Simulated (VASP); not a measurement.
# Si16O (a cell with a defect) in VASP: molecular dynamics with PBE

Aim: the molecular dynamics of Si16O (a cell with a defect) with PBE.

Program: VASP 6.6.1. These are calculated values, not measurements. Logs are shortened: lines on timing, memory, paths and dates and some standing lists are left out, and cuts for length are marked.

## Step 1: The cell of the first run

The cell holds a defect, 17 atoms: a = 7.679 Å, b = 7.679 Å, c = 7.679 Å, α = 60.00°, β = 60.00°, γ = 60.00°.

## Step 2: Molecular dynamics, PBE, collinear spin, zero start

Input file INCAR:

```
SYSTEM = Si16O
  ALGO = Normal
  EDIFF = 1E-5
  ENCUT = 520
  GGA = PE
  IBRION = 0
  ISIF = 2
  ISMEAR = -1
  ISPIN = 2
  ISYM = 0
  KPAR = 2
  LANGEVIN_GAMMA = 50 50
  LASPH = .True.
  LCHARG = .False.
  LORBIT = 11
  LREAL = Auto
  LWAVE = .False.
  MAGMOM = 0 0 0 0 0 0 0 0 0 0 0 0 0 0 0 0 0
  MDALGO = 3
  NBANDS = 53
  NCORE = 2
  NELM = 150
  NELMIN = 4
  NSW = 40
  POTIM = 1.0
  PREC = Accurate
  RANDOM_SEED = 941379 0 0
  SIGMA = 0.05
  TEBEG = 1200.0
  TEEND = 1200.0
```

Input file KPOINTS:

```
k-points
0
Gamma
  2 2 2
  0 0 0
```

Input file POSCAR:

```
Si16O
1.0
    0.0000000000      5.4300000000      5.4300000000
    5.4300000000      0.0000000000      5.4300000000
    5.4300000000      5.4300000000      0.0000000000
Si O
16 1
Direct
    0.0053860600     -0.0074771700      0.0032148300
    0.1312705600      0.1121610500      0.1272997900
    0.0031199900     -0.0232000900      0.5007641900
    0.1318331600      0.0971767400      0.6272325300
    0.0133541200      0.4775132200     -0.0401876400
    0.1725492000      0.6267914800      0.1208059800
   -0.0014967900      0.4703963700      0.4766545400
    0.1246378800      0.6037970800      0.5886017100
    0.5072294300      0.0054539700     -0.0006239400
    0.6320013400      0.1250018800      0.1303168700
    0.5059027100     -0.0137113700      0.5043389700
    0.6291202700      0.1165886200      0.6251882500
    0.5439637100      0.4981001700      0.0069782100
    0.6562093400      0.6314660000      0.1327281000
    0.4994633200      0.4912626500      0.5044898000
    0.6274103600      0.6115177900      0.6319807900
    0.1919164200      0.5571771000      0.9364367300
```

Potentials or basis: VASP PAW PBE potentials, release 64 (Si, O).

Command:

```bash
cat potpaw_PBE.64/Si/POTCAR potpaw_PBE.64/O/POTCAR > POTCAR
mpirun -np 4 vasp_std > vasp.out
```

OUTCAR:

```text
SYSTEM = Si16O
   EDIFF = 1E-5
   ENCUT = 520
   GGA = PE
   IBRION = 0
   ISIF = 2
   ISMEAR = -1
   ISPIN = 2
   ISYM = 0
   LASPH = .True.
   LORBIT = 11
   LREAL = Auto
   NELM = 150
   NELMIN = 4
   NSW = 40
   POTIM = 1.0
   PREC = Accurate
   TEBEG = 1200.0

 ion  position               nearest neighbor table
   1  0.005  0.993  0.003-   6 2.32   2 2.32  10 2.34   4 2.36
   2  0.131  0.112  0.127-   5 2.32   1 2.32   3 2.34   9 2.36
   3  0.003  0.977  0.501-   2 2.34  12 2.35   4 2.35   8 2.36
   4  0.132  0.097  0.627-  11 2.35   7 2.35   3 2.35   1 2.36
   5  0.013  0.478  0.960-  17 1.66   2 2.32  14 2.32   8 2.33   6 2.94
   6  0.173  0.627  0.121-  17 1.67   7 2.32   1 2.32  13 2.33   5 2.94
   7  0.999  0.470  0.477-   6 2.32   8 2.33  16 2.35   4 2.35
   8  0.125  0.604  0.589-   5 2.33   7 2.33   3 2.36  15 2.38
   9  0.507  0.005  0.999-  12 2.35  10 2.35  14 2.36   2 2.36
  10  0.632  0.125  0.130-   1 2.34  11 2.35   9 2.35  13 2.36
  11  0.506  0.986  0.504-  12 2.35  10 2.35   4 2.35  16 2.35
  12  0.629  0.117  0.625-  11 2.35   3 2.35   9 2.35  15 2.35
  13  0.544  0.498  0.007-   6 2.33  14 2.33  10 2.36  16 2.38
  14  0.656  0.631  0.133-   5 2.32  13 2.33  15 2.35   9 2.36
  15  0.499  0.491  0.504-  12 2.35  14 2.35  16 2.36   8 2.38
  16  0.627  0.612  0.632-  11 2.35   7 2.35  15 2.36  13 2.38
  17  0.192  0.557  0.936-   5 1.66   6 1.67

IMPORTANT INFORMATION: All symmetrisations will be switched off!
NOSYMM: (Re-)initialisation of all symmetry stuff for point group C_1.

----------------------------------------------------------------------------------------

                                     Primitive cell

  volume of cell :     320.2060

  direct lattice vectors                    reciprocal lattice vectors
     0.000000000  5.430000000  5.430000000    -0.092081031  0.092081031  0.092081031
     5.430000000  0.000000000  5.430000000     0.092081031 -0.092081031  0.092081031
     5.430000000  5.430000000  0.000000000     0.092081031  0.092081031 -0.092081031

  length of vectors
     7.679179644  7.679179644  7.679179644     0.159489025  0.159489025  0.159489025

  position of ions in fractional coordinates (direct lattice)
     0.005386060  0.992522830  0.003214830
     0.131270560  0.112161050  0.127299790
     0.003119990  0.976799910  0.500764190
     0.131833160  0.097176740  0.627232530
     0.013354120  0.477513220  0.959812360
     0.172549200  0.626791480  0.120805980
[... 9 lines left out ...]
     0.627410360  0.611517790  0.631980790
     0.191916420  0.557177100  0.936436730

  ion indices of the primitive-cell ions
   primitive index   ion index
                 1           1
                 2           2
                 3           3
                 4           4
                 5           5
                 6           6
[... 9 lines left out ...]
                16          16
                17          17

----------------------------------------------------------------------------------------

 KPOINTS: k-points

Automatic generation of k-mesh.
 Grid dimensions read from file:
 generate k-points for:    2    2    2

 Generating k-lattice:

  Cartesian coordinates                     Fractional coordinates (reciprocal lattice)
    -0.046040516  0.046040516  0.046040516     0.500000000  0.000000000  0.000000000
     0.046040516 -0.046040516  0.046040516     0.000000000  0.500000000  0.000000000
     0.046040516  0.046040516 -0.046040516     0.000000000  0.000000000  0.500000000

  Length of vectors
     0.079744512  0.079744512  0.079744512

  Shift w.r.t. Gamma in fractional coordinates (k-lattice)
     0.000000000  0.000000000  0.000000000

 Subroutine IBZKPT returns following result:
 ===========================================

 Found      8 irreducible k-points:

 Following reciprocal coordinates:
            Coordinates               Weight
  0.000000  0.000000  0.000000      1.000000
  0.500000  0.000000  0.000000      1.000000
  0.000000  0.500000  0.000000      1.000000
  0.000000  0.000000  0.500000      1.000000
  0.500000  0.500000  0.500000      1.000000
  0.500000  0.500000  0.000000      1.000000
  0.000000  0.500000  0.500000      1.000000
  0.500000  0.000000  0.500000      1.000000
   k-points           NKPTS =      8   k-points in BZ     NKDIM =      8   number of bands    NBANDS=     53
   number of dos      NEDOS =    301   number of ions     NIONS =     17
   total plane-waves  NPLWV = 216000
   dimension x,y,z NGX =    60 NGY =   60 NGZ =   60
   dimension x,y,z NGXF=   120 NGYF=  120 NGZF=  120
   ions per type =              16   1
   NGX,Y,Z   is equivalent  to a cutoff of  12.99, 12.99, 12.99 a.u.
   NGXF,Y,Z  is equivalent  to a cutoff of  25.98, 25.98, 25.98 a.u.
 SYSTEM =  Si16O
   PREC   = accura    normal or accurate (medium, high low for compatibility)
   ISTART =      0    job   : 0-new  1-cont  2-samecut
   ICHARG =      2    charge: 1-file 2-atom 10-const
   ISPIN  =      2    spin polarized calculation?
   LNONCOLLINEAR =      F non collinear calculations
   LSORBIT =      F    spin-orbit coupling
   LASPH  =      T    aspherical Exc in radial PAW
   ENCUT  =  520.0 eV  38.22 Ry    6.18 a.u.  14.28 14.28 14.28*2*pi/ulx,y,z
   NELM   =    150;   NELMIN=  4; NELMDL= -5     # of ELM steps
   EDIFF  = 0.1E-04   stopping-criterion for ELM
   LREAL  =      T    real-space projection
   EDIFFG = 0.1E-03   stopping-criterion for IOM
   NSW    =     40    number of steps for IOM
   IBRION =      0    ionic relax: 0-MD 1-quasi-New 2-CG
   NFREE  =      0    steps in history (QN), initial steepest desc. (CG)
   ISIF   =      2    stress and relaxation
   ISYM   =      0    0-nonsym 1-usesym 2-fastsym
   POTIM  = 1.0000    time-step for ionic-motion
   TEBEG  = 1200.0;   TEEND  =1200.0 temperature during run
   PSTRESS=    0.0 pullay stress
   NELECT =      70.0000    total number of electrons
   NUPDOWN=      -1.0000    fix difference up-down
   EMIN   =  10.00;   EMAX   =-10.00  energy-range for DOS
   EFERMI =   0.00;   METHOD = LEGACY
   ISMEAR =    -1;   SIGMA  =   0.05  broadening in eV -4-tet -1-fermi 0-gaus
   EFERMI_NEDOS =   21; number of points for ismear=-14 and -15
   IALGO  =     38    algorithm
   IMIX   =      4    mixing-type and parameters
     AMIX     =   0.40;   BMIX     =  1.00
     AMIX_MAG =   1.60;   BMIX_MAG =  1.00
  volume/ion in A,a.u.               =      18.84       127.11
  Fermi-wavevector in a.u.,A,eV,Ry     =   0.986199  1.863645 13.232857  0.972588
  Thomas-Fermi vector in A             =   2.117562
   LORBIT       =     11    0 simple, 1 ext, 2 COOP (PROOUT), +10 PAW based schemes
   GGA     = PE    functional components
   LHFCALC =     F    Hartree Fock is set to
   AEXX    =    0.0000 exact exchange contribution
   IVDW    =     0    specifies the selected vdW correction
   LEPSILON=     F    determine dielectric tensor
   LRPA    =     F    only Hartree local field effects (RPA)
 molecular dynamics for ions
 spin polarized calculation
  energy-cutoff  :      520.00
  volume of cell :      320.21
 maximum number of plane-waves:      8646
 NGX is ok and might be reduce to    60
   NGX = 29   NGY = 29   NGZ = 29

--------------------------------------- Ionic step        1  -------------------------------------------

 number of electron      69.9999999 magnetization      -0.0000001

 number of electron      69.9999999 magnetization       0.0000001

 Free energy of the ion-electron system (eV)
  ---------------------------------------------------
  ext. energy  EPLUGINS =         0.00000000
  ---------------------------------------------------
  free energy    TOTEN  =       -92.69546438 eV

  energy without entropy =      -92.69403694  energy(sigma->0) =      -92.69475066

------------------------ aborting loop because EDIFF is reached ----------------------------------------

  FORCE on cell =-STRESS in cart. coord.  units (eV):
  Direction    XX          YY          ZZ          XY          YZ          ZX
  --------------------------------------------------------------------------------------
  -------------------------------------------------------------------------------------
  Total        8.5006803      9.0863821      8.4166115      2.1690800      2.3736225      3.0047942
  in kB       42.5338584     45.4644658     42.1132132     10.8531716     11.8766168     15.0347368
  external PRESSURE =      43.3705125 kB  Pullay stress =       0.0000000 kB
[... 164 lines left out ...]
  ENERGY OF THE ELECTRON-ION-THERMOSTAT SYSTEM (eV)
  ---------------------------------------------------
% ion-electron   TOTEN  =       -92.594950  see above
  kinetic energy EKIN   =         2.775010
  kin. lattice  EKIN_LAT=         0.000000  (temperature 1262.84 K)
  nose potential ES     =         0.000000
  nose kinetic   EPS    =         0.000000
  ---------------------------------------------------
  total energy   ETOTAL =       -89.819940 eV

[... ionic steps 4 to 37 ...]

--------------------------------------- Ionic step       38  -------------------------------------------

 number of electron      69.9999997 magnetization      -0.0000003

 number of electron      69.9999997 magnetization       0.0000001
[... 121 lines left out ...]
 number of electron      69.9999997 magnetization       0.0000000

 number of electron      69.9999997 magnetization      -0.0000002

 Free energy of the ion-electron system (eV)
  ---------------------------------------------------
  ext. energy  EPLUGINS =         0.00000000
  ---------------------------------------------------
  free energy    TOTEN  =       -90.61642883 eV

  energy without entropy =      -90.60465570  energy(sigma->0) =      -90.61054227

 E-fermi :   6.2203     XC(G=0):  -9.5457

 val. band max:        6.1367415726   @ k =   0.0000   0.0000   0.0000
 cond. band min:       6.3067101220   @ k =   0.0000   0.0000   0.0000
 fundamental gap:      0.1699685493
 Fermi energy:         6.2202972874

 spin component 1

 k-point     1 :       0.0000    0.0000    0.0000
  band No.  band energies     occupation
      1     -14.3608      1.00000
      2      -5.8977      1.00000
      3      -4.5050      1.00000
      4      -3.9232      1.00000
      5      -3.7135      1.00000
      6      -3.2977      1.00000
[... 389 lines left out ...]
     46      10.1188      0.00000
     47      10.1713      0.00000
 Fermi energy:         6.2202972874

 spin component 2

 k-point     1 :       0.0000    0.0000    0.0000
  band No.  band energies     occupation
      1     -14.3608      1.00000
      2      -5.8977      1.00000
      3      -4.5050      1.00000
      4      -3.9232      1.00000
      5      -3.7135      1.00000
      6      -3.2977      1.00000
[... 389 lines left out ...]
     46      10.1188      0.00000
     47      10.1713      0.00000
 [bands above 47 left out]

------------------------ aborting loop because EDIFF is reached ----------------------------------------

  FORCE on cell =-STRESS in cart. coord.  units (eV):
  Direction    XX          YY          ZZ          XY          YZ          ZX
  --------------------------------------------------------------------------------------
  -------------------------------------------------------------------------------------
  Total        8.3905978     13.1812478     12.1434170      3.2107280     -1.1811512      5.4731887
  in kB       41.9830518     65.9534661     60.7605933     16.0651438     -5.9099880     27.3855534
  external PRESSURE =      56.2323704 kB  Pullay stress =       0.0000000 kB
[... 38 lines left out ...]
  ENERGY OF THE ELECTRON-ION-THERMOSTAT SYSTEM (eV)
  ---------------------------------------------------
% ion-electron   TOTEN  =       -90.616429  see above
  kinetic energy EKIN   =         2.278068
  kin. lattice  EKIN_LAT=         0.000000  (temperature 1036.69 K)
  nose potential ES     =         0.000000
  nose kinetic   EPS    =         0.000000
  ---------------------------------------------------
  total energy   ETOTAL =       -88.338361 eV

 total charge

# of ion       s       p       d       tot
------------------------------------------
    1        0.756   0.924   0.000   1.680
    2        0.755   0.976   0.000   1.731
    3        0.747   0.931   0.000   1.677
    4        0.746   0.967   0.000   1.713
    5        0.751   0.976   0.000   1.726
    6        0.747   0.942   0.000   1.689
[... 9 lines left out ...]
   16        0.745   0.956   0.000   1.701
   17        1.576   3.592   0.000   5.167
--------------------------------------------------
tot         13.564  18.854   0.000  32.419

 magnetization (x)

# of ion       s       p       d       tot
------------------------------------------
    1        0.000   0.000   0.000   0.000
    2       -0.000  -0.000   0.000  -0.000
    3       -0.000  -0.000   0.000  -0.000
    4       -0.000  -0.000   0.000  -0.000
    5       -0.000  -0.000   0.000  -0.000
    6       -0.000  -0.000   0.000  -0.000
[... 9 lines left out ...]
   16       -0.000  -0.000   0.000  -0.000
   17       -0.000  -0.000   0.000  -0.000
--------------------------------------------------
tot          0.000  -0.000   0.000   0.000
```

It took 26 min on 4 MPI ranks of Intel Xeon Platinum 8488C (Sapphire Rapids), shared host; peak memory 0.6 GiB.

What came out:

| Item | Value |
| --- | --- |
| Valence electrons inside the program's atomic spheres | Si 1.68, 1.73, 1.71, 1.69, 1.78, 1.72, 1.67, 1.70 (each value once); O 5.17 |

The path:
```csv
step,potential energy change (eV),largest force (eV/Å),pressure (GPa),volume (Å³),temperature (K)
1,0.0000,0.0478,4.34,320.21,1246
2,0.0261,0.8425,4.40,320.21,1338
3,0.1005,1.7218,4.49,320.21,1263
4,0.2123,2.5506,4.63,320.21,1158
5,0.3456,3.2348,4.75,320.21,1216
6,0.5127,3.8798,4.93,320.21,1261
7,0.6910,4.3652,5.10,320.21,1112
8,0.8839,4.8301,5.25,320.21,964
9,1.0445,4.9279,5.32,320.21,973
10,1.1818,4.7708,5.38,320.21,1064
11,1.3316,4.5378,5.37,320.21,980
12,1.4448,4.1100,5.36,320.21,736
13,1.5306,3.6067,5.31,320.21,596
14,1.5900,3.1241,5.24,320.21,580
15,1.6318,2.8202,5.20,320.21,562
16,1.6743,2.9005,5.17,320.21,520
17,1.7280,2.9612,5.17,320.21,573
18,1.7688,3.0026,5.18,320.21,663
19,1.7913,3.0938,5.20,320.21,710
20,1.8184,3.2162,5.27,320.21,778
21,1.8058,3.2772,5.30,320.21,831
22,1.7896,3.3337,5.34,320.21,792
23,1.7875,3.4193,5.42,320.21,748
24,1.7919,3.4609,5.52,320.21,704
25,1.7883,3.4788,5.58,320.21,737
26,1.7854,3.4876,5.66,320.21,788
27,1.7837,3.4856,5.73,320.21,844
28,1.7946,3.4944,5.80,320.21,941
29,1.8444,3.5193,5.87,320.21,1029
30,1.8742,3.5291,5.95,320.21,1073
31,1.8974,3.5758,6.00,320.21,1115
32,1.9249,3.5003,6.03,320.21,1162
33,1.9270,3.4542,6.05,320.21,1186
34,1.9301,3.4159,5.99,320.21,1157
35,1.9519,3.4017,5.94,320.21,1109
36,1.9637,3.3844,5.88,320.21,1129
37,1.9815,3.3365,5.80,320.21,1213
38,1.9975,3.2539,5.73,320.21,1264
39,2.0404,3.1444,5.69,320.21,1140
40,2.0790,3.0206,5.62,320.21,1037
```

Caveat: the k points lie up to 0.50 Å⁻¹ apart.
